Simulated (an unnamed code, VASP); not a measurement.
## SnS2 (1T-SnS2 monolayer): VASP beside the unnamed code

Aim: how closely do two programs agree when they are given the same cell, functional and k mesh?

Main program and level: unnamed code; plane waves, with VASP 6.6.1 beside it; band structure at PBE with D3(BJ), spin-orbit coupling.

## (1) Set-up

The cell holds 3 atoms: 1 Sn and 2 S. Its edges and angles: a = 3.661 Å, b = 3.661 Å, c = 22.000 Å, α = 90.0°, β = 90.0°, γ = 120.0°. Vacuum lies along c.

## (2) the unnamed code: band structure, PBE with D3(BJ), spin-orbit coupling

The unnamed code runs on its fully relativistic PAW (standard-fr) files.

The same path points are solved in both programs, so levels can be compared one by one.

The input, input.yaml:

```yaml
crystal:
  lattice:
    - [3.6605172481, 0.0, 0.0]
    - [-1.830258624, 3.1701009278, 0.0]
    - [0.0, 0.0, 22.0]
  atoms:
    - { symbol: Sn, position: [0.0, 0.0, 0.5] }
    - { symbol: S, position: [0.3333333333, 0.6666666667, 0.432520817] }
    - { symbol: S, position: [0.6666666667, 0.3333333333, 0.567479183] }
hamiltonian:
  xc: pbe
  pseudopotentials: { kind: paw_fr }
  dispersion: d3bj
magnetization:
  noncollinear: true
  spin_orbit: true
kpoints:
  mp_grid: { grid: [9, 9, 1] }
  band_path:
    path:
      - [0.0, 0.0, 0.0]
      - [0.03846, 0.0, 0.0]
      - [0.07692, 0.0, 0.0]
      - [0.15385, 0.0, 0.0]
      - [0.19231, 0.0, 0.0]
      - [0.26923, 0.0, 0.0]
      - [0.30769, 0.0, 0.0]
      - [0.34615, 0.0, 0.0]
      - [0.42308, 0.0, 0.0]
      - [0.46154, 0.0, 0.0]
      - [0.5, 0.0, 0.0]
      - [0.48718, 0.02564, 0.0]
      - [0.47436, 0.05128, 0.0]
      - [0.44872, 0.10256, 0.0]
      - [0.4359, 0.12821, 0.0]
      - [0.41026, 0.17949, 0.0]
      - [0.39744, 0.20513, 0.0]
      - [0.37179, 0.25641, 0.0]
      - [0.35897, 0.28205, 0.0]
      - [0.34615, 0.30769, 0.0]
      - [0.33333, 0.33333, 0.0]
      - [0.30769, 0.30769, 0.0]
      - [0.25641, 0.25641, 0.0]
      - [0.23077, 0.23077, 0.0]
      - [0.20513, 0.20513, 0.0]
      - [0.15385, 0.15385, 0.0]
      - [0.12821, 0.12821, 0.0]
      - [0.07692, 0.07692, 0.0]
      - [0.05128, 0.05128, 0.0]
      - [0.0, 0.0, 0.0]
    npoints: 1
scf:
  occupations: { method: gaussian, width: 0.03 }
  n_extra_bands: 14
efield:
  axis: 3
  dipole_correction: true
  ramp_width: 0.04
output:
  forces: true
  eigenvalues: true
```

On the command line:

```console
> dft run input.yaml --threads 4 --pin off --max-ram 9216MiB --backend cpu --events-out ev --progress --plain --runs-dir out
```

Numbers of over 12 decimals in the logs are rounded to 6 here.

Output:

```text
scf.n_extra_bands = 14 over 26 filled bands (N_el = 26.0): the run solves 40 bands
Engine: dft, aarch64-unknown-linux-gnu
Pseudopotentials: kind: paw_fr
Pseudopotential: Sn, paw_fr, valence charge 14, recommended cutoff 420 eV (normal), Sn.paw#standard-fr
Pseudopotential: S, paw_fr, valence charge 6, recommended cutoff 420 eV (normal), S.paw#standard-fr
Functional definition: PBE
  parameter kappa = 0.804
  parameter beta = 0.066725
  exchange = pbe_x(kappa = kappa, mu = beta*pi^2/3)
  correlation = pbe_c(beta = beta)
non-collinear run that drives no moment, with spin-orbit: no starting moment large enough to seed its density (crystal.atoms[].spin), no starting occupations that ask for one, no magnetisation constraint and no magnetic field, so the semilocal B_xc is pinned to zero
Crystal: 3 atoms, lattice volume = 255.293 Å³
Basis set: ecut = 420 eV, 4933 PW (Γ), exchange–correlation on 50×50×300 points (8 copies of the dense FFT grid, shifted against one another)
Bands: 40, of which v1, the nominal top of the filled ones, is band 26 counted from 1 (25 counted from 0)
Symmetry: 6 space group operations + 6 with time reversal
k-points: 12 of 81 (time reversal used)
Projection manifold: j_resolved (fully-relativistic pseudo-atomic orbitals)
Non-local potential: Sn, projectors of the file, l = 0: 2, l = 1: 4, l = 2: 4, l = 3: 4
Non-local potential: S, projectors of the file, l = 0: 2, l = 1: 4, l = 2: 4
PAW form: soft (Blöchl's): semilocal exchange-correlation on the pseudo side does not see the compensation charge
PAW one-centre angular grid: Sn, 590 points (default); XC on 64 Gauss nodes
PAW one-centre angular grid: S, 110 points (default); XC on 64 Gauss nodes
Initial density: superposition of atomic densities (neutral atoms: chi_scale 0, normalization atom)
Initial wavefunctions: pseudopotential atomic-orbital guess
Functional: x = pbe(κ = 0.804, μ = 0.219515), c = pbe(β = 0.066725)
SCF iter   1: F=—  HF=-7832.826877 eV  |F-HF|=—  |Δ(HF+E_count)|=         —  Δρ=2.20e-2  dr2=1.78e0  dr2_m=0.00e0 (ungated)  ethr=3.10e-3  |M|=0.00e0 ∫|m|=0.00e0 μB  |m|>n=0.0e0 m-floor=0.0e0 τ_xc=0.0e0  β_m=0.30  p=0.000 e·Å  D=1.88e-14 V/Å  ΔV_dip=-0.00 eV  dr2_dipole=4.23e-8  V_vac-E_F(+/−)=6.47/6.47 eV  ⟨swp⟩=11.8  Hψ=3247  notcnv=0  defer=35
efield: sawtooth ramp at fractional position 0.9800 (placed from the atoms, in the widest stretch of the axis that holds none; the zero of the levels goes with the place), width 0.0400; the density the first Hamiltonian is built on has a dipole p = 0.000 e·Å; the dipole correction subtracts the counter field D = 1.88e-14 V/Å, which shifts the + side's vacuum level by -0.00 eV against the − side's; the planar-averaged density in the ramp window peaks in size at 3.5e-8 e/Å³
preconditioner: auto → none  [insulator: Δε(μ)=2.112 eV  Ē_g=16.859 eV  σ=0.030 eV  W_gap=1.00  n_scr=12 (ndim 8)  ℏωp=11.9 eV  f_vac=0.692  D(μ)=0.00/eV (n_scr^D=0)  ε∞_Penn≈1.5]
SCF iter   2: F=—  HF=-7832.360365 eV  |F-HF|=—  |Δ(HF+E_count)|=   4.67e-1  Δρ=1.18e-2  dr2=2.98e-1  dr2_m=0.00e0 (ungated)  ethr=3.10e-3  |M|=0.00e0 ∫|m|=0.00e0 μB  |m|>n=0.0e0 m-floor=0.0e0 τ_xc=0.0e0  β_m=0.37  p=0.000 e·Å  D=7.34e-5 V/Å  ΔV_dip=-0.00 eV  dr2_dipole=2.04e-7  V_vac-E_F(+/−)=6.37/6.37 eV  ⟨swp⟩=3.2  Hψ=856  notcnv=0  defer=100
SCF iter   3: F=—  HF=-7832.314653 eV  |F-HF|=—  |Δ(HF+E_count)|=   4.57e-2  Δρ=5.91e-3  dr2=5.36e-2  dr2_m=0.00e0 (ungated)  ethr=1.14e-3  |M|=0.00e0 ∫|m|=0.00e0 μB  |m|>n=0.0e0 m-floor=0.0e0 τ_xc=0.0e0  β_m=0.42  p=-0.000 e·Å  D=-2.14e-4 V/Å  ΔV_dip=0.00 eV  dr2_dipole=2.27e-6  V_vac-E_F(+/−)=5.92/5.92 eV  ⟨swp⟩=2.3  Hψ=577  notcnv=0  defer=100
SCF iter   4: F=—  HF=-7832.314287 eV  |F-HF|=—  |Δ(HF+E_count)|=   3.66e-4  Δρ=2.38e-3  dr2=7.68e-3  dr2_m=0.00e0 (ungated)  ethr=2.06e-4  |M|=0.00e0 ∫|m|=0.00e0 μB  |m|>n=0.0e0 m-floor=0.0e0 τ_xc=0.0e0  β_m=0.52  p=0.001 e·Å  D=6.74e-4 V/Å  ΔV_dip=-0.01 eV  dr2_dipole=2.35e-5  V_vac-E_F(+/−)=5.96/5.97 eV  ⟨swp⟩=2.4  Hψ=584  notcnv=0  defer=100
SCF iter   5: F=—  HF=-7832.315387 eV  |F-HF|=—  |Δ(HF+E_count)|=   1.10e-3  Δρ=4.44e-4  dr2=3.73e-3  dr2_m=0.00e0 (ungated)  ethr=2.95e-5  |M|=0.00e0 ∫|m|=0.00e0 μB  |m|>n=0.0e0 m-floor=0.0e0 τ_xc=0.0e0  β_m=0.35  p=-0.006 e·Å  D=-4.11e-3 V/Å  ΔV_dip=0.09 eV  dr2_dipole=8.63e-4  V_vac-E_F(+/−)=5.98/5.89 eV  ⟨swp⟩=2.4  Hψ=682  notcnv=0  defer=100
SCF iter   6: F=—  HF=-7832.314874 eV  |F-HF|=—  |Δ(HF+E_count)|=   5.13e-4  Δρ=2.11e-4  dr2=8.12e-5  dr2_m=0.00e0 (ungated)  ethr=1.44e-5  |M|=0.00e0 ∫|m|=0.00e0 μB  |m|>n=0.0e0 m-floor=0.0e0 τ_xc=0.0e0  β_m=0.50  p=0.001 e·Å  D=3.64e-4 V/Å  ΔV_dip=-0.01 eV  dr2_dipole=5.70e-6  V_vac-E_F(+/−)=5.94/5.94 eV  ⟨swp⟩=2.0  Hψ=486  notcnv=0  defer=100
SCF iter   7: F=—  HF=-7832.314876 eV  |F-HF|=—  |Δ(HF+E_count)|=   1.79e-6  Δρ=7.16e-5  dr2=1.28e-5  dr2_m=0.00e0 (ungated)  ethr=3.12e-7  |M|=0.00e0 ∫|m|=0.00e0 μB  |m|>n=0.0e0 m-floor=0.0e0 τ_xc=0.0e0  β_m=0.49  p=0.000 e·Å  D=7.09e-5 V/Å  ΔV_dip=-0.00 eV  dr2_dipole=2.06e-7  V_vac-E_F(+/−)=5.94/5.94 eV  ⟨swp⟩=2.0  Hψ=774  notcnv=0  defer=100
SCF iter   8: F=—  HF=-7832.314878 eV  |F-HF|=—  |Δ(HF+E_count)|=   2.12e-6  Δρ=2.77e-5  dr2=1.73e-6  dr2_m=0.00e0 (ungated)  ethr=4.94e-8  |M|=0.00e0 ∫|m|=0.00e0 μB  |m|>n=0.0e0 m-floor=0.0e0 τ_xc=0.0e0  β_m=0.75  p=0.000 e·Å  D=1.14e-5 V/Å  ΔV_dip=-0.00 eV  dr2_dipole=8.18e-9  V_vac-E_F(+/−)=5.94/5.94 eV  ⟨swp⟩=2.3  Hψ=570  notcnv=0  defer=100
SCF iter   9: F=-7832.314878 eV  HF=-7832.314878 eV  |F-HF|=1.41e-8  |Δ(HF+E_count)|=   1.59e-8  Δρ=3.21e-6  dr2=2.78e-8  dr2_m=0.00e0 (ungated)  ethr=3.85e-10  |M|=0.00e0 ∫|m|=0.00e0 μB  |m|>n=0.0e0 m-floor=0.0e0 τ_xc=0.0e0  p=0.000 e·Å  D=8.97e-6 V/Å  ΔV_dip=-0.00 eV  dr2_dipole=5.54e-10  V_vac-E_F(+/−)=5.94/5.94 eV  ⟨swp⟩=17.2  Hψ=3574  notcnv=0
SCF 1 converged in 9 iterations: F = -7832.314878 eV  dr2 = 2.78e-8
  greatest PAW one-centre occupation: 0.993 electrons in one spin orbital (limit 2), on the Sn atom at site 0 (counted from 0), in its partial waves of l = 2
NSCF: frozen V_eff on 30 k-points
efield: sawtooth ramp at fractional position 0.9800 (kept from the solve that this one continues, or follows in the run), width 0.0400; the density the first Hamiltonian is built on has a dipole p = 0.000 e·Å; the dipole correction subtracts the counter field D = 8.97e-6 V/Å, which shifts the + side's vacuum level by -0.00 eV against the − side's; the planar-averaged density in the ramp window peaks in size at 7.0e-8 e/Å³
SCF converged after 9 iterations
Magnetization: |M| = 0.0000 μB,  M = (+0.0000, +0.0000, +0.0000) μB
Absolute magnetization: 0.0000 μB (∫|m|)
  site 0: m = (+0.0000, +0.0000, +0.0000) μB, |m| = 0.0000 μB  (R = 1.07 Å)
  site 1: m = (+0.0000, +0.0000, +0.0000) μB, |m| = 0.0000 μB  (R = 1.07 Å)
  site 2: m = (+0.0000, +0.0000, +0.0000) μB, |m| = 0.0000 μB  (R = 1.07 Å)
Free energy (F): -7832.314878 eV
Harris-Foulkes:  -7832.314878 eV  (|F-HF|=1.41e-8)
Internal energy: -7832.314878 eV  (E = F + TS)
E sigma→0 (E₀):  -7832.314878 eV
Fermi energy:    -2.452510 eV
Dipole field:    D = -0.000019 V/Å  (p = -0.000027 e·Å, saw-weighted, corrected)
Work function:   Φ+ = 5.9401 eV   Φ− = 5.9397 eV
Levels:          The Fermi level and band energies are counted from a zero that moves with the ramp; work functions are not
--- Per-component energies (eV) ---
  E_band       = -367.912685
  E_kinetic    = 400.172399
  E_local      = -14151.173252  (includes V_loc(G=0)·N_el)
  E_nonlocal   = 27.153628
  E_hartree    = 6999.713024
  E_xc         = -574.641849
  E_vxc        = -268.370788  (∫ρ·V_xc dr)
  E_paw        = -5345.537358  (= ΣΔE_a)
  E_vpaw       = -375.124232  (= ΣTr[D̂ρ^β])
  E_aug_tail   = 0.000003  (compensation charges beyond the density's cutoff)
  E_efield     = 0.000000  (sawtooth field / dipole correction)
  E_vefield    = 0.000000  (∫n·V_field dr)
  E_ewald      = 4812.696469
  E_disp       = -0.697941  (pairwise vdW)
  E_smearing   = -0.000000  (= −TS)
  E_closure    = -0.000000  (closes the sum)
  Σ components = -7832.314878   (vs F -7832.314878, Δ=0.00e0)
--- Forces (eV/Å), atoms counted from 1 ---
  atom   1  Sn    -0.00000000     0.00000000    -0.00005750
  atom   2  S      0.00000000     0.00000000    -0.00589813
  atom   3  S      0.00000000    -0.00000000     0.00597780
  max |Σ_I F_I| component: 2.22e-5 eV/Å
--- Band table (eV; the first three rows and the last of 12) ---
  k-point 0: bands = [... 22 lower, -3.3807, -3.3807, -3.3344, -3.3344, -0.8196, -0.8196, 0.5587, 0.5587, ... 10 higher]
  k-point 1: bands = [... 22 lower, -3.8577, -3.8577, -3.2717, -3.2717, -0.3903, -0.3903, 1.1430, 1.1430, ... 10 higher]
  k-point 2: bands = [... 22 lower, -3.9349, -3.9349, -3.3111, -3.3111, -0.5064, -0.5064, 1.5683, 1.5683, ... 10 higher]
  k-point 11: bands = [... 22 lower, -3.9362, -3.9361, -3.9256, -3.9255, -0.6067, -0.6067, 2.7249, 2.7250, ... 10 higher]
```

Elapsed: 18 s, on 4 threads of Arm Neoverse V2, shared host; peak memory 1.1 GiB.

The column dr2 measures how far the density is from self-consistency, as an energy; F and HF (Harris–Foulkes) agree once it is small.

## (3) VASP: band structure, PBE with D3(BJ), spin-orbit coupling

The same cell, functional, mesh and smearing now go to VASP, with its own data sets and cutoff.

Lines of VASP's logs that name or quote its potential files are left out.

The input, INCAR:

```
SYSTEM = SnS2
PREC = Normal
ENCUT = 350
EDIFF = 1E-06
NELM = 120
ISMEAR = 0
SIGMA = 0.03
LREAL = .FALSE.
ALGO = Fast
GGA = PE
IVDW = 12
LNONCOLLINEAR = .TRUE.
MAGMOM = 0 0 0 0 0 0 0 0 0
NBANDS = 28
GGA_COMPAT = .FALSE.
LASPH = .TRUE.
LSORBIT = .TRUE.
LWAVE = .FALSE.
LCHARG = .FALSE.
KPAR = 4
IDIPOL = 3
LDIPOL = .TRUE.
DIPOL = 0.5 0.5 0.5
```

The input, POSCAR:

```
SnS2
1.0
    3.6605172481      0.0000000000      0.0000000000
   -1.8302586240      3.1701009278      0.0000000000
    0.0000000000      0.0000000000     22.0000000000
Sn S
1 2
Direct
    0.0000000000      0.0000000000      0.5000000000
    0.3333333333      0.6666666667      0.4325208170
    0.6666666667      0.3333333333      0.5674791830
```

The input, KPOINTS:

```
Automatic mesh
0
Gamma
9 9 1
0 0 0
```

The input, KPOINTS_OPT:

```
Line mode
14
Line-mode
Reciprocal
  0.00000000   0.00000000   0.00000000 GAMMA
  0.50000000   0.00000000   0.00000000 M

  0.50000000   0.00000000   0.00000000 M
  0.33333333   0.33333333   0.00000000 K

  0.33333333   0.33333333   0.00000000 K
  0.00000000   0.00000000   0.00000000 GAMMA
```

Potentials, in the order of the species: Sn and S (PBE family, release 64).

On the command line:

```console
> mpirun -np 4 vasp_ncl
```

Output:

```text
[banner, memory and clock lines left out]
running    4 mpi-ranks, on    1 nodes
 distrk:  each k-point on    1 cores,    4 groups
 distr:  one band on    1 cores,    1 groups

 POSCAR found type information on POSCAR SnS
 POSCAR found :  2 types and       3 ions
 LDA part: xc-table for (Slater+PW92), standard interpolation
 POSCAR, INCAR and KPOINTS ok, starting setup
 FFT: planning ... GRIDC
 FFT: planning ... GRID_SOFT
 FFT: planning ... GRID
 WAVECAR not read
 entering main loop
       N       E                     dE             d eps       ncg     rms          rms(c)
DAV:   1     0.105706400360E+03    0.10571E+03   -0.39192E+03   688   0.585E+02
DAV:   2     0.229252681056E+01   -0.10341E+03   -0.97588E+02  1084   0.140E+02
DAV:   3    -0.133370523696E+02   -0.15630E+02   -0.15435E+02   844   0.611E+01
DAV:   4    -0.138242639744E+02   -0.48721E+00   -0.48492E+00   928   0.136E+01
DAV:   5    -0.138368043033E+02   -0.12540E-01   -0.12531E-01   892   0.224E+00    0.835E+00
RMM:   6    -0.133326804776E+02    0.50412E+00   -0.63253E-01   731   0.368E+00    0.566E+00
RMM:   7    -0.132922607292E+02    0.40420E-01   -0.52760E-01   756   0.354E+00    0.143E+00
RMM:   8    -0.132691054816E+02    0.23155E-01   -0.54795E-02   776   0.149E+00    0.655E-01
RMM:   9    -0.132684050180E+02    0.70046E-03   -0.12063E-02   843   0.715E-01    0.156E-01
RMM:  10    -0.132681400642E+02    0.26495E-03   -0.18242E-03   849   0.294E-01    0.549E-02
RMM:  11    -0.132682602488E+02   -0.12018E-03   -0.71659E-04   890   0.166E-01    0.272E-02
RMM:  12    -0.132682710497E+02   -0.10801E-04   -0.12315E-04   864   0.789E-02    0.275E-02
RMM:  13    -0.132683021728E+02   -0.31123E-04   -0.36524E-05   895   0.409E-02    0.522E-03
RMM:  14    -0.132683220119E+02   -0.19839E-04   -0.10349E-05   918   0.203E-02    0.404E-03
RMM:  15    -0.132683615918E+02   -0.39580E-04   -0.37880E-06   801   0.104E-02    0.205E-03
RMM:  16    -0.132683890788E+02   -0.27487E-04   -0.17603E-06   781   0.636E-03    0.167E-03
RMM:  17    -0.132684197022E+02   -0.30623E-04   -0.21733E-06   792   0.528E-03    0.155E-03
RMM:  18    -0.132684263684E+02   -0.66661E-05   -0.49497E-07   720   0.289E-03    0.359E-04
RMM:  19    -0.132684280101E+02   -0.16418E-05   -0.16507E-07   589   0.178E-03    0.332E-04
RMM:  20    -0.132684294286E+02   -0.14185E-05   -0.62296E-08   550   0.127E-03    0.444E-04
RMM:  21    -0.132684297991E+02   -0.37049E-06   -0.13894E-08   405   0.891E-04
   1 F= -.13966314E+02 E0= -.13966314E+02  d E =-.867117E-15  mag=    -0.0000     0.0000     0.0000
 Start KPOINTS_OPT (optional k-point list driver)
k-point batch [1-12\42]
       N       E                     dE             ncg
DAV:   1    -0.303827207843E+03   -0.20515E+04      696
DAV:   2    -0.142628871803E+04   -0.11225E+04     1080
DAV:   3    -0.161858359881E+04   -0.19229E+03      856
DAV:   4    -0.162467000099E+04   -0.60864E+01      992
DAV:   5    -0.162483116122E+04   -0.16116E+00      916
DAV:   6    -0.162483661974E+04   -0.54585E-02      956
DAV:   7    -0.162483684405E+04   -0.22431E-03      984
DAV:   8    -0.162483685150E+04   -0.74534E-05      828
DAV:   9    -0.162483685196E+04   -0.45597E-06      736
[...]
k-point batch [37-42\42]
       N       E                     dE             ncg
DAV:   1     0.184153758099E+04   -0.40021E+03      352
DAV:   2     0.131802901350E+04   -0.52351E+03      492
DAV:   3     0.121848521224E+04   -0.99544E+02      432
DAV:   4     0.121505629296E+04   -0.34289E+01      512
DAV:   5     0.121495882804E+04   -0.97465E-01      428
DAV:   6     0.121495521950E+04   -0.36085E-02      492
DAV:   7     0.121495510339E+04   -0.11610E-03      444
DAV:   8     0.121495509668E+04   -0.67090E-05      428
DAV:   9     0.121495509627E+04   -0.41551E-06      356
```

(Continued in part 2 of 2.)

[Lines on the potential files, build, host, timing and source positions are cut from VASP's logs without a mark.]

[Logs are printed without paths, hosts, clocks, repeated set-up lines and the standing remarks that a program may print on its own settings, such as how far it seeks lower states.]

[Hosts, paths, dates, database ids (printed as entryN), source tags and the programs' standing remarks are cut or masked in the printed files.]
